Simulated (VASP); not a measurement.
VASP runs on ZnSnP2 (space group I-42d) share one base input (PBE GGA, plane waves, VASP's PBE PAW potentials (set 64)) and change the settings named in each case.

File POSCAR:
```
ZnSnP2
1.0
 -2.8525520000   2.8525520000   5.7199240000
  2.8525520000  -2.8525520000   5.7199240000
  2.8525520000   2.8525520000  -5.7199240000
Zn Sn P
2 2 4
Cart
 -0.0000000000   2.8525520000   2.8599620000
  0.0000000000   0.0000000000   0.0000000000
  2.8525520000   0.0000000000   2.8599620000
  0.0000000000   0.0000000000   5.7199240000
  1.3043008765   1.4262760000   1.4299810000
 -1.4262760000   1.5482511235   4.2899430000
  1.5482511235   1.4262760000   7.1499050000
  4.2788280000   1.3043008765  -1.4299810000
```

**INCAR**
```
SYSTEM = ZnSnP2
PREC = Accurate
ENCUT = 300
EDIFF = 1E-6
NELM = 100
ALGO = Normal
LREAL = .FALSE.
LASPH = .TRUE.
ISMEAR = 0
SIGMA = 0.01
GGA = PE
LMAXMIX = 4
LWAVE = .FALSE.
LCHARG = .FALSE.
ISIF = 2
```

KPOINTS:
```
Automatic
0
G
 4 4 4
0 0 0
```

POTCAR, in this order: Zn Sn_d P (PBE.64 set). Program: vasp_std.

The input is changed, and against the base run the pressure drops by 0.02 GPa; the largest force falls by 0.001 eV/Å; the band gap decreases by 0.02 eV. Which change was made?
(A) KPOINTS 6×6×6 Γ-centred mesh
(B) GGA removed, POTCAR Zn Sn_d P (LDA.64 set)
(C) GGA_COMPAT = .FALSE., LNONCOLLINEAR = .TRUE., LSORBIT = .TRUE., MAGMOM = 0.0 0.0 0.0 0.0 0.0 0.0 0.0 0.0 0.0 0.0 0.0 0.0 0.0 0.0 0.0 0.0 0.0 0.0 0.0 0.0 0.0 0.0 0.0 0.0, program vasp_ncl

C, GGA_COMPAT = .FALSE., LNONCOLLINEAR = .TRUE., LSORBIT = .TRUE., MAGMOM = 0.0 0.0 0.0 0.0 0.0 0.0 0.0 0.0 0.0 0.0 0.0 0.0 0.0 0.0 0.0 0.0 0.0 0.0 0.0 0.0 0.0 0.0 0.0 0.0, program vasp_ncl

At this cut-off the stress carries a Pulay error, which pulls relaxed volumes low. Unless said otherwise, spin-orbit coupling is left out, though it shifts the bands of the heavy elements here.

The structure comes from a computed database's ZnSnP2 entry; how it stands against other phases isn't given here. The cell was not relaxed at this level, and it may have been scaled.
